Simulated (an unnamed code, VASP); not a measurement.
**Hf2CO2 (Hf2CO2 MXene monolayer) in two plane-wave programs**

Aim: how closely do two programs agree when they are given the same cell, functional and k mesh? The cell is taken from a series of runs on this material, whose earlier steps may have relaxed, scaled, displaced or heated it; both programs get it as it stands.

Method: plane waves, with VASP 6.6.1 beside it; PBE with D3(BJ), in the unnamed code.

### 1. Set-up

The cell holds 5 atoms: 2 O, 2 Hf and 1 C. Its edges and angles: a = 3.260 Å, b = 3.260 Å, c = 22.630 Å, α = 90.0°, β = 90.0°, γ = 120.0°. Vacuum lies along c.

### 2. The unnamed code: single point, PBE with D3(BJ)

The unnamed code runs on its default PAW (the set named soft_2) files.

A single point takes one fixed geometry, so differences don't come from the geometry; what else differs is listed under the comparison.

File input.yaml:

```yaml
crystal:
  lattice:
    - [3.2601331967, 0.0, 0.0]
    - [-1.6300665983, 2.823358168, 0.0]
    - [0.0, 0.0, 22.630101949]
  atoms:
    - { symbol: O, position: [0.3333333333, 0.6666666667, 0.3977003736] }
    - { symbol: Hf, position: [0.6666666667, 0.3333333333, 0.4391850831] }
    - { symbol: C, position: [0.0, 0.0, 0.5] }
    - { symbol: Hf, position: [0.3333333333, 0.6666666667, 0.5608149169] }
    - { symbol: O, position: [0.6666666667, 0.3333333333, 0.6022996264] }
kpoints:
  mp_grid: { grid: [18, 18, 1] }
  band_path:
    path: [[0, 0, 0], [0.5, 0, 0], [0.33333333, 0.33333333, 0], [0, 0, 0]]
    npoints: 16
hamiltonian:
  xc: pbe
  dispersion: d3bj
scf:
  occupations: { method: fermi_dirac, width: 0.02585 }
  convergence: { dr2_threshold: 1.0e-10 }
efield:
  axis: 3
  dipole_correction: true
  ramp_position: 0.97
  ramp_width: 0.06
  amplitude: 0
output:
  dos: { projected: true, e_range: [-6, 5] }
  write_potential: true
  write_density: true
  volumetric_format: npy
  elf: true
```

The run is started by

```sh
> dft run input.yaml --threads 2 --pin off --max-ram 3072MiB --backend cpu --events-out ev --progress --plain --runs-dir out
```

Numbers of over 12 decimals in the logs are rounded to 6 here.

Output:

```text
Engine: dft, aarch64-unknown-linux-gnu
Pseudopotentials: kind: paw
Pseudopotential: O, paw, valence charge 6, recommended cutoff 420 eV (normal), O.paw
Pseudopotential: Hf, paw, valence charge 26, recommended cutoff 420 eV (normal), Hf.paw
Pseudopotential: C, paw, valence charge 4, recommended cutoff 420 eV (normal), C.paw
Functional definition: PBE
  parameter kappa = 0.804
  parameter beta = 0.066725
  exchange = pbe_x(kappa = kappa, mu = beta*pi^2/3)
  correlation = pbe_c(beta = beta)
Crystal: 5 atoms, lattice volume = 208.299 Å³
Basis set: ecut = 420 eV, 4155 PW (Γ)
Bands: 41, of which v1, the nominal top of the filled ones, is band 34 counted from 1 (33 counted from 0)
Symmetry: 6 space group operations
k-points: 37 of 324 (time reversal used)
Non-local potential: O, projectors of the file, l = 0: 2, l = 1: 2, l = 2: 1
Non-local potential: Hf, projectors of the file, l = 0: 3, l = 1: 2, l = 2: 2, l = 3: 3
Non-local potential: C, projectors of the file, l = 0: 2, l = 1: 2, l = 2: 1
PAW form: soft (Blöchl's): semilocal exchange-correlation on the pseudo side does not see the compensation charge
PAW one-centre angular grid: O, 110 points (default); XC on 64 Gauss nodes
PAW one-centre angular grid: Hf, 590 points (default); XC on 64 Gauss nodes
PAW one-centre angular grid: C, 110 points (default); XC on 64 Gauss nodes
Initial density: superposition of atomic densities (neutral atoms: chi_scale 0, normalization atom), corrected by the library's trained network
Initial wavefunctions: pseudopotential atomic-orbital guess
Functional: x = pbe(κ = 0.804, μ = 0.219515), c = pbe(β = 0.066725)
SCF iter   1: F=—  HF=-32835.836110 eV  |F-HF|=—  |Δ(HF+E_count)|=         —  Δρ=3.12e-3  dr2=3.41e-2  ethr=1.77e-3  p=0.000 e·Å  D=4.13e-14 V/Å  ΔV_dip=-0.00 eV  dr2_dipole=9.75e-9  V_vac-E_F(+/−)=5.15/5.15 eV  ⟨swp⟩=7.8  Hψ=6307  notcnv=0  defer=3
efield: sawtooth ramp at fractional position 0.9700 (set: `efield.ramp_position`, or a place that a band, a saddle search or an elastic batch's reference lends), width 0.0600; the density the first Hamiltonian is built on has a dipole p = 0.000 e·Å; the dipole correction subtracts the counter field D = 4.13e-14 V/Å, which shifts the + side's vacuum level by -0.00 eV against the − side's; the planar-averaged density in the ramp window peaks in size at 4.4e-6 e/Å³
preconditioner: auto → Resta (q_TF=auto, 2.264 Å⁻¹)  ε∞=2.4  [insulator: Δε(μ)=1.040 eV  Ē_g=17.543 eV  σ=0.026 eV  W_gap=1.00  n_scr=34 (ndim 8)  ℏωp=20.6 eV  f_vac=0.689  D(μ)=0.00/eV (n_scr^D=0)  ε∞_Penn≈2.4  vacuum switching on, ρ_ref=2.2e-2 e/Å³]
SCF iter   2: F=—  HF=-32835.835928 eV  |F-HF|=—  |Δ(HF+E_count)|=   1.82e-4  Δρ=2.04e-3  dr2=8.86e-3  ethr=5.01e-5  p=-0.000 e·Å  D=-2.84e-5 V/Å  ΔV_dip=0.00 eV  dr2_dipole=5.07e-8  V_vac-E_F(+/−)=4.96/4.96 eV  ⟨swp⟩=3.2  Hψ=3416  notcnv=0  defer=39
SCF iter   3: F=—  HF=-32835.834918 eV  |F-HF|=—  |Δ(HF+E_count)|=   1.01e-3  Δρ=8.85e-4  dr2=1.79e-3  ethr=1.30e-5  p=0.000 e·Å  D=1.99e-5 V/Å  ΔV_dip=-0.00 eV  dr2_dipole=2.74e-8  V_vac-E_F(+/−)=4.96/4.96 eV  ⟨swp⟩=2.2  Hψ=2661  notcnv=0  defer=39
SCF iter   4: F=—  HF=-32835.835016 eV  |F-HF|=—  |Δ(HF+E_count)|=   9.84e-5  Δρ=4.42e-4  dr2=3.68e-4  ethr=2.63e-6  p=-0.000 e·Å  D=-4.57e-5 V/Å  ΔV_dip=0.00 eV  dr2_dipole=1.42e-7  V_vac-E_F(+/−)=4.92/4.92 eV  ⟨swp⟩=2.1  Hψ=2002  notcnv=0  defer=39
SCF iter   5: F=—  HF=-32835.835000 eV  |F-HF|=—  |Δ(HF+E_count)|=   1.57e-5  Δρ=9.81e-5  dr2=1.44e-5  ethr=5.41e-7  p=0.000 e·Å  D=3.34e-5 V/Å  ΔV_dip=-0.00 eV  dr2_dipole=7.52e-8  V_vac-E_F(+/−)=4.90/4.90 eV  ⟨swp⟩=2.2  Hψ=2075  notcnv=0  defer=39
SCF iter   6: F=—  HF=-32835.835002 eV  |F-HF|=—  |Δ(HF+E_count)|=   1.74e-6  Δρ=4.72e-5  dr2=8.82e-6  ethr=2.12e-8  p=-0.000 e·Å  D=-1.37e-4 V/Å  ΔV_dip=0.00 eV  dr2_dipole=1.22e-6  V_vac-E_F(+/−)=4.90/4.90 eV  ⟨swp⟩=2.6  Hψ=2888  notcnv=0  defer=39
SCF iter   7: F=—  HF=-32835.835008 eV  |F-HF|=—  |Δ(HF+E_count)|=   5.51e-6  Δρ=2.37e-5  dr2=4.07e-6  ethr=1.30e-8  p=0.000 e·Å  D=1.13e-4 V/Å  ΔV_dip=-0.00 eV  dr2_dipole=8.45e-7  V_vac-E_F(+/−)=4.90/4.90 eV  ⟨swp⟩=2.4  Hψ=2488  notcnv=0  defer=39
SCF iter   8: F=—  HF=-32835.834910 eV  |F-HF|=—  |Δ(HF+E_count)|=   9.80e-5  Δρ=5.06e-6  dr2=4.99e-8  ethr=5.99e-9  p=-0.000 e·Å  D=-5.02e-8 V/Å  ΔV_dip=0.00 eV  dr2_dipole=4.51e-11  V_vac-E_F(+/−)=4.90/4.90 eV  ⟨swp⟩=2.1  Hψ=1648  notcnv=0  defer=39
SCF iter   9: F=—  HF=-32835.834910 eV  |F-HF|=—  |Δ(HF+E_count)|=   9.42e-9  Δρ=2.41e-6  dr2=9.53e-9  ethr=7.33e-11  p=0.000 e·Å  D=1.97e-6 V/Å  ΔV_dip=-0.00 eV  dr2_dipole=2.88e-10  V_vac-E_F(+/−)=4.90/4.90 eV  ⟨swp⟩=3.1  Hψ=3401  notcnv=0  defer=39
SCF iter  10: F=—  HF=-32835.834910 eV  |F-HF|=—  |Δ(HF+E_count)|=   7.45e-9  Δρ=1.06e-6  dr2=1.69e-9  ethr=1.40e-11  p=0.000 e·Å  D=2.43e-7 V/Å  ΔV_dip=-0.00 eV  dr2_dipole=3.28e-12  V_vac-E_F(+/−)=4.90/4.90 eV  ⟨swp⟩=2.1  Hψ=2771  notcnv=0  defer=39
SCF iter  11: F=—  HF=-32835.834910 eV  |F-HF|=—  |Δ(HF+E_count)|=   1.83e-9  Δρ=8.05e-7  dr2=1.43e-9  ethr=2.48e-12  p=-0.000 e·Å  D=-2.75e-7 V/Å  ΔV_dip=0.00 eV  dr2_dipole=5.89e-13  V_vac-E_F(+/−)=4.90/4.90 eV  ⟨swp⟩=2.4  Hψ=2757  notcnv=0  defer=39
SCF iter  12: F=—  HF=-32835.834910 eV  |F-HF|=—  |Δ(HF+E_count)|=  3.20e-10  Δρ=2.83e-7  dr2=1.82e-10  ethr=2.10e-12  p=0.000 e·Å  D=8.40e-8 V/Å  ΔV_dip=-0.00 eV  dr2_dipole=2.78e-13  V_vac-E_F(+/−)=4.90/4.90 eV  ⟨swp⟩=2.1  Hψ=2542  notcnv=0  defer=39
SCF iter  13: F=-32835.834910 eV  HF=-32835.834910 eV  |F-HF|=8.00e-11  |Δ(HF+E_count)|=  3.64e-11  Δρ=7.32e-8  dr2=5.88e-12  ethr=1.00e-12  p=0.000 e·Å  D=3.35e-8 V/Å  ΔV_dip=-0.00 eV  dr2_dipole=5.80e-14  V_vac-E_F(+/−)=4.90/4.90 eV  ⟨swp⟩=11.1  Hψ=4997  notcnv=0
SCF 1 converged in 13 iterations: F = -32835.834910 eV  dr2 = 5.88e-12
  greatest PAW one-centre occupation: 0.999 electrons in one spin orbital (limit 2), on the Hf atom at site 1 (counted from 0), in its partial waves of l = 0
NSCF: frozen V_eff on 49 k-points
efield: sawtooth ramp at fractional position 0.9700 (kept from the solve that this one continues, or follows in the run), width 0.0600; the density the first Hamiltonian is built on has a dipole p = 0.000 e·Å; the dipole correction subtracts the counter field D = 3.35e-8 V/Å, which shifts the + side's vacuum level by -0.00 eV against the − side's; the planar-averaged density in the ramp window peaks in size at 7.0e-7 e/Å³
WARN: The output density's exchange-correlation potential varies sharply where the density is thin. Do not read a vacuum level from v_tot or v_xc, or from such a field of the output density. On a cell that repeats whose density bears no net charge and no dipole along the vacuum's axis use v_es (v_loc + v_h of the components); under efield.dipole_correction with no amplitude use v_es + v_field, which holds any externa [...]
SCF converged after 13 iterations
Free energy (F): -32835.834910 eV
Harris-Foulkes:  -32835.834910 eV  (|F-HF|=8.00e-11)
Internal energy: -32835.834910 eV  (E = F + TS)
E sigma→0 (E₀):  -32835.834910 eV
Fermi energy:    1.737291 eV
Dipole field:    D = -0.000000 V/Å  (p = -0.000000 e·Å, saw-weighted, corrected)
Work function:   Φ+ = 4.8963 eV   Φ− = 4.8963 eV
Levels:          The Fermi level and band energies are counted from a zero that moves with the ramp; work functions are not
--- Per-component energies (eV) ---
  E_band       = -1010.791241
  E_kinetic    = 1282.422687
  E_local      = -108517.159206  (includes V_loc(G=0)·N_el)
  E_nonlocal   = -2364.002573
  E_hartree    = 53299.700123
  E_xc         = -796.235610
  E_vxc        = -780.966660  (∫ρ·V_xc dr)
  E_paw        = -14270.038731  (= ΣΔE_a)
  E_vpaw       = 2769.509700  (= ΣTr[D̂ρ^β])
  E_aug_tail   = 0.004902  (compensation charges beyond the density's cutoff)
  E_efield     = 0.000000  (sawtooth field / dipole correction)
  E_vefield    = 0.000000  (∫n·V_field dr)
  E_ewald      = 38530.402331
  E_disp       = -0.928832  (pairwise vdW)
  E_smearing   = -0.000000  (= −TS)
  E_closure    = -0.000000  (closes the sum)
  Σ components = -32835.834910   (vs F -32835.834910, Δ=0.00e0)
--- Band table (eV; the first three rows and the last of 37) ---
  k-point 0: bands = [... 30 lower, -3.0052, -0.1277, 1.2646, 1.2646, 3.5293, 3.5293, 3.8707, 5.2006, ... 3 higher]
  k-point 1: bands = [... 30 lower, -2.9448, -0.0502, 0.9726, 1.1398, 3.5363, 3.6835, 3.9108, 5.2245, ... 3 higher]
  k-point 2: bands = [... 30 lower, -2.7962, 0.0961, 0.3361, 0.8589, 3.3375, 4.0380, 4.1562, 5.2678, ... 3 higher]
  k-point 36: bands = [... 30 lower, -2.6160, -1.2249, -1.1815, -1.1815, 3.8676, 4.8709, 4.8709, 5.7940, ... 3 higher]
```

Elapsed: 26 s, on 2 threads of Arm Neoverse V2, shared host; peak memory 0.63 GiB.

### 3. VASP: single point, PBE with D3(BJ)

The same cell, functional, mesh and smearing now go to VASP, with its own data sets.

Lines of VASP's logs that name or quote its potential files are left out.

File INCAR:

```
SYSTEM = Hf2CO2
PREC = Accurate
ENCUT = 520
EDIFF = 1E-06
NELM = 120
ISMEAR = -1
SIGMA = 0.02585
LREAL = .FALSE.
ALGO = Normal
GGA = PE
IVDW = 12
NBANDS = 24
LASPH = .TRUE.
LORBIT = 11
LWAVE = .FALSE.
LCHARG = .FALSE.
ISIF = 2
LDIPOL = .TRUE.
IDIPOL = 3
DIPOL = 0.5 0.5 0.5
LVHAR = .TRUE.
GGA_COMPAT = .FALSE.
EFERMI = MIDGAP
NELMDL = -8
KPAR = 2
```

File POSCAR:

```
Hf2CO2
1.0
    3.2601331967      0.0000000000      0.0000000000
   -1.6300665983      2.8233581680      0.0000000000
    0.0000000000      0.0000000000     22.6301019490
O Hf C
2 2 1
Direct
    0.3333333333      0.6666666667      0.3977003736
    0.6666666667      0.3333333333      0.6022996264
    0.6666666667      0.3333333333      0.4391850831
    0.3333333333      0.6666666667      0.5608149169
    0.0000000000      0.0000000000      0.5000000000
```

File KPOINTS:

```
Automatic mesh
0
Gamma
18 18 1
0 0 0
```

The projector-augmented-wave data sets are O, Hf_pv and C (PBE family, release 64).

The run is started by

```sh
> mpirun -np 2 vasp_std
```

Output:

```text
[banner, memory and clock lines left out]
running    2 mpi-ranks, on    1 nodes
 distrk:  each k-point on    1 cores,    2 groups
 distr:  one band on    1 cores,    1 groups

 POSCAR found type information on POSCAR O HfC
 POSCAR found :  3 types and       5 ions
 LDA part: xc-table for (Slater+PW92), standard interpolation
 POSCAR, INCAR and KPOINTS ok, starting setup
 FFT: planning ... GRIDC
 FFT: planning ... GRID_SOFT
 FFT: planning ... GRID
 WAVECAR not read
 entering main loop
       N       E                     dE             d eps       ncg     rms          rms(c)
DAV:   1     0.238957657528E+03    0.23896E+03   -0.18513E+04  2136   0.124E+03
DAV:   2    -0.333116157020E+02   -0.27227E+03   -0.26673E+03  2408   0.298E+02
DAV:   3    -0.592743359000E+02   -0.25963E+02   -0.25802E+02  2280   0.857E+01
DAV:   4    -0.598186934205E+02   -0.54436E+00   -0.54331E+00  2320   0.137E+01
DAV:   5    -0.598323986960E+02   -0.13705E-01   -0.13701E-01  2272   0.201E+00
DAV:   6    -0.598329875430E+02   -0.58885E-03   -0.58875E-03  2384   0.416E-01
DAV:   7    -0.598330117419E+02   -0.24199E-04   -0.24197E-04  2272   0.768E-02
DAV:   8    -0.598330130689E+02   -0.13270E-05   -0.13268E-05  2216   0.178E-02    0.790E+01
DAV:   9    -0.509960554902E+02    0.88370E+01   -0.50052E+01  2176   0.356E+01    0.627E+01
DAV:  10    -0.511242631005E+02   -0.12821E+00   -0.76516E+00  2160   0.193E+01    0.129E+01
DAV:  11    -0.506777692939E+02    0.44649E+00   -0.28427E+00  2144   0.103E+01    0.218E+00
DAV:  12    -0.506708419354E+02    0.69274E-02   -0.17101E-01  2200   0.272E+00    0.234E+00
DAV:  13    -0.506714407981E+02   -0.59886E-03   -0.11439E-01  2264   0.212E+00    0.336E+00
DAV:  14    -0.506647345967E+02    0.67062E-02   -0.33540E-02  2256   0.116E+00    0.747E-01
[...]
DAV:  20    -0.506663758550E+02   -0.10116E-03   -0.20019E-05  2344   0.239E-02    0.262E-02
DAV:  21    -0.506665373184E+02   -0.16146E-03   -0.52480E-06  1816   0.944E-03    0.135E-02
DAV:  22    -0.506665835615E+02   -0.46243E-04   -0.17164E-06  1720   0.524E-03    0.480E-03
DAV:  23    -0.506666109997E+02   -0.27438E-04   -0.10895E-06  1608   0.448E-03    0.389E-03
DAV:  24    -0.506666174044E+02   -0.64047E-05   -0.31874E-07  1528   0.212E-03    0.362E-03
DAV:  25    -0.506666205597E+02   -0.31554E-05   -0.19410E-07  1488   0.187E-03    0.770E-04
DAV:  26    -0.506666221409E+02   -0.15812E-05   -0.14023E-07  1560   0.126E-03    0.234E-03
DAV:  27    -0.506666230907E+02   -0.94982E-06   -0.38263E-08  1496   0.693E-04
   1 F= -.51595337E+02 E0= -.51595337E+02  d E =-.907325E-10
```

Hardware: 2 MPI ranks of AMD EPYC 9R45 (Zen 5), shared host.

OUTCAR, selected parts (step 3):

```text
ion  position               nearest neighbor table
   1  0.333  0.667  0.398-   3 2.10   3 2.10   3 2.10
   2  0.667  0.333  0.602-   4 2.10   4 2.10   4 2.10
   3  0.667  0.333  0.439-   1 2.10   1 2.10   1 2.10   5 2.33   5 2.33   5 2.33   4 3.33   4 3.33
                             4 3.33
   4  0.333  0.667  0.561-   2 2.10   2 2.10   2 2.10   5 2.33   5 2.33   5 2.33   3 3.33   3 3.33
                             3 3.33
   5  0.000  0.000  0.500-   3 2.33   4 2.33   4 2.33   3 2.33   3 2.33   4 2.33

  LATTYP: Found a hexagonal cell.
 ALAT       =     3.2601331967
 C/A-ratio  =     6.9414654505

 Subroutine GETGRP returns: Found 12 space group operations
 (whereof 12 operations were pure point group operations)

The static configuration has the point symmetry D_3d.

 Found     37 irreducible k-points:

   k-points           NKPTS =     37   k-points in BZ     NKDIM =     37   number of bands    NBANDS=     24

   dimension x,y,z NGX =    24 NGY =   24 NGZ =  168
   dimension x,y,z NGXF=    48 NGYF=   48 NGZF=  336

   ENCUT  =  520.0 eV  38.22 Ry    6.18 a.u.   6.06  6.06 42.08*2*pi/ulx,y,z

   NELECT =      36.0000    total number of electrons

 k-points in reciprocal lattice and weights: Automatic mesh
   0.00000000  0.00000000  0.00000000       0.003
   0.05555556 -0.00000000  0.00000000       0.019
   0.11111111 -0.00000000  0.00000000       0.019
   0.16666667 -0.00000000  0.00000000       0.019
   0.22222222 -0.00000000  0.00000000       0.019
   0.27777778 -0.00000000  0.00000000       0.019
   0.33333333 -0.00000000  0.00000000       0.019
   0.38888889 -0.00000000  0.00000000       0.019
   0.44444444 -0.00000000  0.00000000       0.019
[...]
0.33333333  0.27777778  0.00000000       0.037
   0.33333333  0.33333333  0.00000000       0.006

 dipolmoment           0.000000      0.000000     -0.000000 electrons x Angstroem

 average (electrostatic) potential at core
       1 -77.8271       2 -77.8271       3 -44.5163       4 -44.5163       5 -55.3165

 E-fermi :  -1.8441

 k-point     1 :       0.0000    0.0000    0.0000
  band No.  band energies     occupation
    ...
     14      -6.9554      2.00000
     15      -6.5745      2.00000
     16      -3.7654      2.00000
     17      -2.3454      2.00000
     18      -2.3454      2.00000
     19      -0.0448      0.00000
     20      -0.0448      0.00000
     21       0.2780      0.00000
     22       1.6257      0.00000
     23       1.6258      0.00000
    ...

 k-point     2 :       0.0556   -0.0000    0.0000
  band No.  band energies     occupation
    ...
     14      -6.9350      2.00000
     15      -6.5163      2.00000
     16      -3.6856      2.00000
     17      -2.6344      2.00000
     18      -2.4666      2.00000
     19      -0.0417      0.00000
     20       0.1074      0.00000
     21       0.3209      0.00000
     22       1.6492      0.00000
     23       1.6581      0.00000
    ...

 k-point     3 :       0.1111   -0.0000    0.0000
  band No.  band energies     occupation
    ...
     14      -6.8784      2.00000
     15      -6.3732      2.00000
     16      -3.5320      2.00000
     17      -3.2667      2.00000
     18      -2.7407      2.00000
     19      -0.2450      0.00000
     20       0.4594      0.00000
     21       0.5709      0.00000
     22       1.7045      0.00000
     23       1.7466      0.00000
    ...

 Edisp (eV)   -0.92871

  Total      -0.86817    -0.86817    -0.63126    -0.00000     0.00000    -0.00000
  in kB      -6.67773    -6.67773    -4.85544    -0.00000     0.00000    -0.00000
  external pressure =       -6.07 kB  Pullay stress =        0.00 kB

  energy-cutoff  :      520.00
  volume of cell :      208.30
      direct lattice vectors                 reciprocal lattice vectors
     3.260133197  0.000000000  0.000000000     0.306735934  0.177094074  0.000000000
    -1.630066598  2.823358168  0.000000000     0.000000000  0.354188148  0.000000000
     0.000000000  0.000000000 22.630101949     0.000000000  0.000000000  0.044188930

 POSITION                                       TOTAL-FORCE (eV/Angst)
 -----------------------------------------------------------------------------------
     -0.00000      1.88224      9.00000        -0.000000      0.000000      0.173956
      1.63007      0.94112     13.63010         0.000000      0.000000     -0.173956
      1.63007      0.94112      9.93880        -0.000000      0.000000     -0.085100
     -0.00000      1.88224     12.69130         0.000000     -0.000000      0.085100
      0.00000      0.00000     11.31505         0.000000      0.000000      0.000000
 -----------------------------------------------------------------------------------
    total drift:                                0.000000      0.000000     -0.000000

  FREE ENERGIE OF THE ION-ELECTRON SYSTEM (eV)
  ---------------------------------------------------
  free  energy   TOTEN  =       -51.5953372956 eV

  energy  without entropy=      -51.5953372955  energy(sigma->0) =      -51.59533730

 vacuum level on the upper side and lower side of the slab         3.097         3.097

 total charge
# of ion       s       p       d       tot
------------------------------------------
    1        1.568   3.486   0.000   5.054
    2        1.568   3.486   0.000   5.054
    3        0.316   6.641   1.555   8.511
    4        0.316   6.641   1.555   8.511
    5        0.861   1.560   0.000   2.421
--------------------------------------------------
tot          4.628  21.813   3.110  29.551

[... 3 further parts left out ...]
```

### 4. Comparison

Known differences besides the potentials themselves: the data sets hold 68 valence electrons in the unnamed code (on its default PAW (the set named soft_2) files) and 36 in VASP; the cutoff is 420 eV in the unnamed code and 520 eV in VASP. Total energies have different zeros and are not compared.

Compared:

```csv
quantity,unnamed code,VASP,difference
gap on the k mesh (eV),0.969,1.002,-0.033
```

A gap on the mesh is an upper bound, since the band edges may lie between its points; neither run holds spin-orbit coupling, which can move the band edges of a compound of Hf. Where the cell holds vacuum, a pressure given here is an average over it and none of the material.

### 5. Outcome

| Property | Result |
| --- | --- |
| difference in gap on the k mesh (single point, PBE with D3(BJ)) | -0.033 eV |

**Reading.** The difference in gap on the k mesh is -0.033 eV (single point, PBE with D3(BJ)), within the 0.08 eV picked in this series as the mark of a large difference. The data sets hold unlike numbers of valence electrons (68 in the unnamed code and 36 in VASP), so part of the differences may come from the potentials. Such differences can come from data sets, numerical settings and the points named under the comparisons, not from the functional's error against experiment.

[Lines on the potential files, build, host, timing and source positions are cut from VASP's logs without a mark.]

[Logs are printed without paths, hosts, clocks, repeated set-up lines and the standing remarks that a program may print on its own settings, such as how far it seeks lower states.]

[Hosts, paths, dates, database ids (printed as entryN), source tags and the programs' standing remarks are cut or masked in the printed files.]

[VASP runs that did not converge can be left out without a line of their own.]
